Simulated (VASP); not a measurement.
```
Mg2Ge
1.0
    0.00000     3.30498     3.17787
    3.17787     0.00000     3.17787
    3.17787     3.30498     0.00000
Mg Ge
2 1
Cartesian
  1.58893   1.65249   1.58893
  4.76680   4.95747   4.76680
  0.00000   0.00000   0.00000
```

Computed with PBEsol GGA, VASP's PBE PAW potentials (set 64) (plane waves; VASP 6.6.1). Settings: 480 eV cut-off, 6×6×6 Γ-centred mesh, Gaussian smearing of 0.050 eV, potentials Mg Ge_d.

Problem. Predict the energy per atom (σ→0), pressure, band gap (on the k-mesh) with the smallest direct gap where there is one.

Solution. 
```
Quantity                                                     Value
------------------------  ----------------------------------------
band gap (on the k-mesh)  none (metal, semimetal or under 0.01 eV)
energy per atom (σ→0)                               -3.062 eV/atom
pressure                                                 -1.94 GPa
```

The compound is Mg2Ge in the antifluorite structure. This cell was strained or had an atom moved on purpose.
